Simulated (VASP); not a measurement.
A convergence study with VASP on EuO (rock salt): a few settings are varied, all else stays as given below, so the limit is that of these other settings. The cell's lengths are 1 % over those of the tabulated start and one atom is moved, so it is off equilibrium.

```xyz
2
Lattice="0.0000 2.5957 2.5957 2.5957 0.0000 2.5957 2.5957 2.5957 0.0000" Properties=species:S:1:pos:R:3 pbc="T T T"
Eu     0.0000     0.0000     0.0000
O      2.6563     2.5957     2.5957
```

All values below come from PBE GGA, VASP's PBE PAW potentials (set 64) (plane waves; VASP). The last row used: 700 eV cut-off, 8×8×8 Γ-centred mesh, Gaussian smearing of 0.050 eV, potentials Eu_2 O.

The 4f electrons are frozen in the core of the lanthanide potential, so 4f levels, which can set the real gap, and their magnetism are missing.

```
setting                      E (eV/atom)  pressure (GPa)  electronic steps
---------------------------  -----------  --------------  ----------------
ALGO = Normal, EDIFF = 1E-2      -6.5377           -9.00                 8
ALGO = Normal, EDIFF = 1E-3      -6.5374           -9.98                 9
ALGO = Normal, EDIFF = 1E-4      -6.5377          -10.56                11
ALGO = Normal, EDIFF = 1E-5      -6.5377          -10.54                12
ALGO = Normal, EDIFF = 1E-6      -6.5377          -10.53                13
ALGO = Normal, EDIFF = 1E-8      -6.5377          -10.53                16
ALGO = Normal, EDIFF = 1E-9      -6.5377          -10.53                16
ALGO = Fast, EDIFF = 1E-2        -6.5383          -12.26                10
ALGO = Fast, EDIFF = 1E-3        -6.5377          -12.24                12
ALGO = Fast, EDIFF = 1E-4        -6.5377          -10.76                13
ALGO = Fast, EDIFF = 1E-5        -6.5377          -10.58                13
ALGO = Fast, EDIFF = 1E-6        -6.5377          -10.54                14
ALGO = Fast, EDIFF = 1E-7        -6.5377          -10.54                15
ALGO = Fast, EDIFF = 1E-8        -6.5377          -10.54                18
ALGO = Fast, EDIFF = 1E-9        -6.5377          -10.53                19
ALGO = All, EDIFF = 1E-2         -6.5365           -9.86                12
ALGO = All, EDIFF = 1E-3         -6.5375          -10.61                14
ALGO = All, EDIFF = 1E-4         -6.5377          -10.58                17
ALGO = All, EDIFF = 1E-5         -6.5377          -10.53                19
ALGO = All, EDIFF = 1E-6         -6.5377          -10.53                21
ALGO = All, EDIFF = 1E-7         -6.5377          -10.53                24
ALGO = All, EDIFF = 1E-8         -6.5377          -10.53                26
ALGO = All, EDIFF = 1E-9         -6.5377          -10.53                28
```

Left out are rungs that failed or repeat a setting and relaxations that didn't move; long series are thinned to 24 rows.

The compound is EuO in the rock salt structure. The cell was not relaxed at this level, it is distorted from the ideal structure.
